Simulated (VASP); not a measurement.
Given:

```
CELL_PARAMETERS angstrom
      0.00000     2.82865     2.82865
      2.82865     0.00000     2.82865
      2.82865     2.82865     0.00000
ATOMIC_POSITIONS crystal
  Zn 0.00000 0.00000 0.00000
  Se 0.25000 0.25000 0.25000
```

Computed with r2SCAN meta-GGA, VASP's PBE PAW potentials (set 64) (plane waves; VASP 6.6.1). Run with 480 eV cut-off, 8×8×8 Γ-centred mesh, Gaussian smearing of 0.050 eV, potentials Zn Se.

Each row applies one change to this cell, which was relaxed at other settings and keeps the small stress of the first row; at a fixed cut-off the stress holds a Pulay part, so it need not integrate to ΔE exactly. The atoms keep their fractional coordinates and are not relaxed after the strain, so the shear rows show the stiffer clamped-ion response. Stress is in GPa, positive when the cell is compressed; gaps are those on the k-mesh, and 0.00 means metallic.

```json
[
 {"change": "none", "ΔE (meV/atom)": "0.0", "σxx": "0.34", "σyy": "0.34", "σzz": "0.34", "largest shear component, with its sign (GPa)": "0.00", "gap (eV)": "1.89"},
 {"change": "biaxial strain of +4.0 % in the xy plane", "ΔE (meV/atom)": "?", "σxx": "?", "σyy": "?", "σzz": "?", "largest shear component, with its sign (GPa)": "?", "gap (eV)": "?"},
 {"change": "uniaxial strain of +2.0 % along x", "ΔE (meV/atom)": "1.6", "σxx": "-1.44", "σyy": "-0.67", "σzz": "-0.67", "largest shear component, with its sign (GPa)": "0.00", "gap (eV)": "1.78"},
 {"change": "shear strain γ_xy = -0.5 %", "ΔE (meV/atom)": "0.1", "σxx": "0.35", "σyy": "0.35", "σzz": "0.35", "largest shear component, with its sign (GPa)": "0.30", "gap (eV)": "1.88"},
 {"change": "shear strain γ_xz = -2.0 %", "ΔE (meV/atom)": "1.8", "σxx": "0.43", "σyy": "0.38", "σzz": "0.43", "largest shear component, with its sign (GPa)": "1.21", "gap (eV)": "1.85"}
]
```

**Question.** Complete the blanks.

**Answer.** 
- biaxial strain of +4.0 % in the xy plane, ΔE (meV/atom): 26.3
- biaxial strain of +4.0 % in the xy plane, σxx: -4.54
- biaxial strain of +4.0 % in the xy plane, σyy: -4.54
- biaxial strain of +4.0 % in the xy plane, σzz: -3.18
- biaxial strain of +4.0 % in the xy plane, largest shear component, with its sign (GPa): 0.00
- biaxial strain of +4.0 % in the xy plane, gap (eV): 1.47

Failed runs are left out, and for metals the shear rows, which the mesh's noise covers.

The compound is ZnSe in the zinc blende structure.
